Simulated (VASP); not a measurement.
Level of theory: SCAN meta-GGA, VASP's PBE PAW potentials (set 64) (plane waves; VASP).

Input for VASP

### INCAR
```
ALGO  =  Normal
EDIFF  =  1E-6
EDIFFG  =  -0.01
ENCUT  =  520
IBRION  =  2
ISIF  =  3
ISMEAR  =  1
LASPH  =  T
LCHARG  =  F
LMAXMIX  =  6
LMIXTAU  =  T
LREAL  =  F
LWAVE  =  F
METAGGA  =  SCAN
NELM  =  100
NSW  =  60
PREC  =  Accurate
SIGMA  =  0.1
SYSTEM  =  Au
```

### KPOINTS
```
Automatic
0
Gamma
14 14 14
```

File POSCAR:
```
Au
1
    0.0000000000     2.0400000000     2.0400000000
    2.0400000000     0.0000000000     2.0400000000
    2.0400000000     2.0400000000     0.0000000000
Au
1
Direct
  0.0000000000   0.0000000000   0.0000000000
```

POTCAR, in this order: Au (PBE.64 set). Program: vasp_std.

The resulting files:

### OSZICAR
```
       N       E                     dE             d eps       ncg     rms          rms(c)
DAV:   1    -0.285994575360E+02   -0.28599E+02   -0.61624E+03  2153   0.113E+03
DAV:   2    -0.739758815309E+02   -0.45376E+02   -0.42712E+02  1946   0.201E+02
DAV:   3    -0.743400893432E+02   -0.36421E+00   -0.36382E+00  2241   0.193E+01
DAV:   4    -0.743408184796E+02   -0.72914E-03   -0.72913E-03  2129   0.872E-01
DAV:   5    -0.743408216347E+02   -0.31550E-05   -0.31547E-05  2137   0.559E-02    0.104E+01
DAV:   6    -0.681918838696E+02    0.61489E+01   -0.36384E+00  1917   0.171E+01    0.450E+00
DAV:   7    -0.691702767915E+02   -0.97839E+00   -0.12007E+00  1872   0.157E+01    0.521E+00
DAV:   8    -0.712709357364E+02   -0.21007E+01   -0.24870E-01  1872   0.734E+00    0.733E+00
DAV:   9    -0.700783465104E+02    0.11926E+01   -0.10700E+00  1872   0.108E+01    0.427E+00
DAV:  10    -0.691775329947E+02    0.90081E+00   -0.10126E+00  1903   0.114E+01    0.253E-01
DAV:  11    -0.691905537557E+02   -0.13021E-01   -0.13956E-02  1888   0.171E+00    0.563E-01
DAV:  12    -0.691911487205E+02   -0.59496E-03   -0.75110E-04  1997   0.236E-01    0.416E-01
DAV:  13    -0.691903685292E+02    0.78019E-03   -0.69165E-04  1875   0.361E-01    0.253E-01
DAV:  14    -0.691910446893E+02   -0.67616E-03   -0.18852E-03  1981   0.386E-01    0.660E-02
DAV:  15    -0.691913483777E+02   -0.30369E-03   -0.25829E-04  1879   0.230E-01    0.561E-02
DAV:  16    -0.691913367365E+02    0.11641E-04   -0.38866E-06  2248   0.196E-02    0.363E-02
DAV:  17    -0.691913198543E+02    0.16882E-04   -0.10086E-05  1978   0.334E-02    0.102E-02
DAV:  18    -0.691913120024E+02    0.78519E-05   -0.94088E-06  1935   0.292E-02    0.168E-02
DAV:  19    -0.691913116968E+02    0.30559E-06   -0.65257E-07   946   0.106E-02
   1 F= -.69191312E+02 E0= -.69191481E+02  d E =-.691913E+02
       N       E                     dE             d eps       ncg     rms          rms(c)
DAV:   1    -0.692134984137E+02   -0.22186E-01   -0.55830E-01  1910   0.847E+00    0.937E-01
DAV:   2    -0.691901487040E+02    0.23350E-01   -0.87047E-02  1893   0.256E+00    0.331E-01
DAV:   3    -0.691906576084E+02   -0.50890E-03   -0.31459E-03  1882   0.718E-01    0.315E-01
DAV:   4    -0.691904183355E+02    0.23927E-03   -0.61646E-03  1884   0.660E-01    0.116E-01
DAV:   5    -0.691907901183E+02   -0.37178E-03   -0.18596E-03  1875   0.392E-01    0.151E-02
DAV:   6    -0.691908384508E+02   -0.48332E-04   -0.22535E-05  1997   0.534E-02    0.951E-03
DAV:   7    -0.691908351634E+02    0.32874E-05   -0.12235E-05  1931   0.476E-02    0.490E-03
DAV:   8    -0.691908567807E+02   -0.21617E-04   -0.75888E-06  1991   0.380E-02    0.182E-03
DAV:   9    -0.691908549973E+02    0.17834E-05   -0.46280E-07   936   0.802E-03    0.963E-04
DAV:  10    -0.691908570807E+02   -0.20834E-05   -0.10661E-08   936   0.124E-03    0.294E-04
DAV:  11    -0.691908558927E+02    0.11881E-05   -0.16933E-08   936   0.140E-03    0.870E-05
DAV:  12    -0.691908560661E+02   -0.17346E-06   -0.62913E-10   936   0.288E-04
   2 F= -.69190856E+02 E0= -.69191063E+02  d E =0.455631E-03
       N       E                     dE             d eps       ncg     rms          rms(c)
DAV:   1    -0.692001116684E+02   -0.92558E-02   -0.19896E-01  1920   0.505E+00    0.561E-01
DAV:   2    -0.691911353939E+02    0.89763E-02   -0.32115E-02  1894   0.157E+00    0.183E-01
DAV:   3    -0.691913675864E+02   -0.23219E-03   -0.10511E-03  1882   0.417E-01    0.176E-01
DAV:   4    -0.691914700432E+02   -0.10246E-03   -0.13448E-03  1886   0.307E-01    0.761E-02
DAV:   5    -0.691916724659E+02   -0.20242E-03   -0.27279E-04  1887   0.154E-01    0.744E-03
DAV:   6    -0.691916420698E+02    0.30396E-04   -0.12530E-05  2032   0.429E-02    0.445E-03
DAV:   7    -0.691916422196E+02   -0.14978E-06   -0.47252E-06  1936   0.268E-02
   3 F= -.69191642E+02 E0= -.69191828E+02  d E =-.330523E-03
```

### OUTCAR
```
------------------------ aborting loop because EDIFF is reached ----------------------------------------
  FORCE on cell =-STRESS in cart. coord.  units (eV):
  Direction    XX          YY          ZZ          XY          YZ          ZX
  --------------------------------------------------------------------------------------
  Total       -0.0091474     -0.0091474     -0.0091474      0.0000000     -0.0000000      0.0000000
  in kB       -0.8577967     -0.8577967     -0.8577967      0.0000000     -0.0000000      0.0000000
  external PRESSURE =      -0.8577967 kB  Pullay stress =       0.0000000 kB
  volume of cell :       17.09
      direct lattice vectors                 reciprocal lattice vectors
    -0.000000000  2.044236424  2.044236424    -0.244590104  0.244590104  0.244590104
     2.044236424 -0.000000000  2.044236424     0.244590104 -0.244590104  0.244590104
     2.044236424  2.044236424 -0.000000000     0.244590104  0.244590104 -0.244590104
 POSITION                                       TOTAL-FORCE (eV/Angst)
 -----------------------------------------------------------------------------------
      0.00000      0.00000     -0.00000         0.000000     -0.000000     -0.000000
 -----------------------------------------------------------------------------------
    total drift:                               -0.000000     -0.000000     -0.000000
  FREE ENERGIE OF THE ION-ELECTRON SYSTEM (eV)
  ---------------------------------------------------
  free  energy   TOTEN  =       -69.1916422196 eV

  energy  without entropy=      -69.1921982042  energy(sigma->0) =      -69.19182755

 reached required accuracy - stopping structural energy minimisation
```
(Selected blocks of OUTCAR.)

### CONTCAR
```
Au
   1.00000000000000
    -0.0000000000000000    2.0442364236312347    2.0442364236312347
     2.0442364236312347   -0.0000000000000000    2.0442364236312347
     2.0442364236312347    2.0442364236312347   -0.0000000000000000
  Au
     1
Direct
     0.0000000000000000    0.0000000000000000    0.0000000000000000
```

OUTCAR:
```
 val. band max:        8.9830182703   @ k =   0.5000   0.2857   0.1429

 cond. band min:       9.1357251020   @ k =   0.5000   0.3571   0.1429


 Fermi energy:         9.0560616417

 k-point     1 :       0.0000    0.0000    0.0000
  band No.  band energies     occupation
      1      -1.0952      2.00000
      2       4.2989      2.00000
      3       4.2989      2.00000
      4       4.2989      2.00000
      5       5.8065      2.00000
      6       5.8066      2.00000
      7      24.5941      0.00000
      8      28.5437      0.00000
      9      28.5438      0.00000

 k-point     2 :       0.0714    0.0000    0.0000
  band No.  band energies     occupation
      1      -0.9114      2.00000
      2       4.2402      2.00000
      3       4.3618      2.00000
      4       4.3619      2.00000
      5       5.7794      2.00000
      6       5.7795      2.00000
      7      24.8058      0.00000
      8      27.4170      0.00000
      9      28.7526      0.00000

 k-point     3 :       0.1429    0.0000    0.0000
  band No.  band energies     occupation
      1      -0.3859      2.00000
      2       4.1113      2.00000
      3       4.5057      2.00000
      4       4.5058      2.00000
      5       5.7478      2.00000
      6       5.7479      2.00000
      7      24.7554      0.00000
      8      25.7120      0.00000
      9      29.3018      0.00000

 k-point     4 :       0.2143    0.0000    0.0000
  band No.  band energies     occupation
      1       0.3763      2.00000
      2       4.0665      2.00000
      3       4.5906      2.00000
      4       4.5906      2.00000
      5       5.8576      2.00000
      6       5.8577      2.00000
      7      22.2337      0.00000
      8      25.8383      0.00000
      9      29.8287      0.00000

 k-point     5 :       0.2857    0.0000    0.0000
  band No.  band energies     occupation
      1       1.1041      2.00000
      2       4.4217      2.00000
      3       4.5224      2.00000
...
```

Unless said otherwise, spin-orbit coupling is left out, though it shifts the bands of the heavy elements here.

The solid is Au in the fcc structure, a metal: the "val. band max" and "cond. band min" in OUTCAR are only levels on the k-mesh on either side of the Fermi energy, not the edges of a gap. This run relaxes it. Symmetry was kept, so distortions that lower it aren't found.
